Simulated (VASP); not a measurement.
Computed with PBE GGA, VASP's PBE PAW potentials (set 64) (plane waves; VASP 6.6.1).

VASP input:

**POSCAR**
```
LiI
1
    0.0000000000     2.9817880000     2.9817880000
    2.9817880000     0.0000000000     2.9817880000
    2.9817880000     2.9817880000     0.0000000000
Li I
1 1
Direct
  0.0000000000   0.0000000000   0.0000000000
  0.5000000000   0.5000000000   0.5000000000
```

KPOINTS:
```
Automatic mesh
0
Gamma
9 9 9
0 0 0
```

### INCAR
```
SYSTEM = LiI
PREC = Accurate; ENCUT = 400; LREAL = .FALSE.
LASPH = .TRUE.
EDIFF = 1E-6; NELM = 100; ALGO = Normal
LMAXMIX = 4
ISMEAR = -1; SIGMA = 0.05
GGA = PE
ISIF = 2
LWAVE = .FALSE.; LCHARG = .FALSE.
```

POTCAR, in this order: Li_sv I (PBE.64 set). Program: vasp_std.

**Question.** Estimate the energy per atom (σ→0).

**Answer.** 
```json
{
  "energy per atom (σ→0)": "-2.937 eV/atom"
}
```

File OSZICAR:
```
...
DAV:   7    -0.587418295934E+01   -0.98774E-02   -0.32718E-02   793   0.123E+00    0.317E-01
DAV:   8    -0.587483116257E+01   -0.64820E-03   -0.42140E-03   702   0.489E-01    0.709E-02
DAV:   9    -0.587483702051E+01   -0.58579E-05   -0.10362E-04   895   0.945E-02    0.587E-02
DAV:  10    -0.587484458066E+01   -0.75602E-05   -0.24661E-05   762   0.367E-02    0.367E-02
DAV:  11    -0.587485914797E+01   -0.14567E-04   -0.25457E-05   677   0.405E-02    0.144E-02
DAV:  12    -0.587486136911E+01   -0.22211E-05   -0.56329E-07   641   0.765E-03    0.180E-03
DAV:  13    -0.587486134348E+01    0.25636E-07   -0.22201E-07   387   0.410E-03
   1 F= -.58748613E+01 E0= -.58748613E+01  d E =-.173878E-10
```

The structure comes from a computed database's LiI entry; how it stands against other phases isn't given here. The cell was not relaxed at this level. The run is one of a series of settings (KPOINTS 9×9×9 Γ-centred mesh against the base run), some of them coarse on purpose.
